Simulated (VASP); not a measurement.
VASP runs on NbSi$_{2}$ (atoms displaced from the space group 180 structure) share one base input (PBEsol GGA, plane waves, VASP's PBE PAW potentials (set 64)) and change the settings named in each case.

**INCAR**
```
SYSTEM = NbSi2
PREC = Accurate; ENCUT = 300; LREAL = .FALSE.
LASPH = .TRUE.
EDIFF = 1E-6; NELM = 100; ALGO = Normal
LMAXMIX = 4
ISMEAR = 1; SIGMA = 0.272
GGA = PS
ISIF = 2
LWAVE = .FALSE.; LCHARG = .FALSE.
```

**KPOINTS**
```
Automatic
0
G
  6 6 4
```

POSCAR:
```
NbSi2
1
    4.8062100000     0.0000000000     0.0000000000
   -2.4031050000     4.1623000000     0.0000000000
    0.0000000000     0.0000000000     6.5863600000
Nb Si
3 6
Direct
 -0.0015530000   0.4965990000   0.1681940000
  0.5130220000   0.0074130000   0.5006760000
  0.4948450000   0.4957200000   0.8329620000
  0.8381230000   0.6800890000   0.5008530000
  0.1571920000   0.8407250000   0.8320460000
  0.3117790000   0.1652850000   0.1693620000
  0.1622770000   0.3153830000   0.4971870000
  0.8401970000   0.1589090000   0.8316490000
  0.6841190000   0.8398770000   0.1670720000
```

POTCAR, in this order: Nb_sv Si (PBE.64 set). Program: vasp_std.

```
change                                                                                                            E(σ→0) (eV/atom)  pressure (GPa)  largest force (eV/Å)    −TS (eV)
----------------------------------------------------------------------------------------------------------------  ----------------  --------------  --------------------  ----------
base run                                                                                                                   -8.1283           -3.44                 0.948     -0.0189
EDIFF = 1E-09, ENCUT = 420, KPOINTS 9×9×6 Γ-centred mesh                                                                   -8.1330      (withheld)            (withheld)  (withheld)
EDIFF = 1E-03, ENCUT = 240, ISMEAR = -1, SIGMA = 0.2, KPOINTS 2×2×2 Γ-centred mesh                                         -8.1675           -9.87                 0.931     -0.3507
ENCUT = 150, SIGMA = 0.2, KPOINTS 2×2×2 Γ-centred mesh                                                                     -6.9923         -166.28                 0.638     -0.0271
ENCUT = 210, GGA removed, ISMEAR = -1, KPOINTS 4×4×4 Γ-centred mesh, POTCAR Nb_sv Si (LDA.64 set)                          -8.2998          -28.85                 0.860     -0.6459
ENCUT = 180, GGA removed, ISMEAR = -1, SIGMA = 0.136, KPOINTS 3×3×3 Γ-centred mesh, POTCAR Nb_sv Si (LDA.64 set)           -8.0144          -75.84                 1.231     -0.2209
ENCUT = 150, KPOINTS 4×4×4 Γ-centred mesh                                                                                  -6.8990         -168.44                 0.870      0.0183
```

Task: Complete the blanks.

Result: 
- EDIFF = 1E-09, ENCUT = 420, KPOINTS 9×9×6 Γ-centred mesh, pressure (GPa): -3.06
- EDIFF = 1E-09, ENCUT = 420, KPOINTS 9×9×6 Γ-centred mesh, largest force (eV/Å): 0.953
- EDIFF = 1E-09, ENCUT = 420, KPOINTS 9×9×6 Γ-centred mesh, −TS (eV): -0.0205

Energies of different potentials or functionals have different zeros.  At 300 eV the pressure can carry a Pulay error, and the large negative pressures at 150 to 210 eV are mostly this artefact of too small a basis.

Left out are runs that ran out of time, are held back, or changed the cell or the kind of run, fixed moments of cells without a moment, rows past the twelfth, gaps on odd meshes, pressures of charged cells and columns that move by less than the noise.

The structure comes from a computed database's NbSi2 entry. The cell was not relaxed at this level, its atoms were moved at random. The electron count is odd and the run is not spin-polarised, which forces a metal.
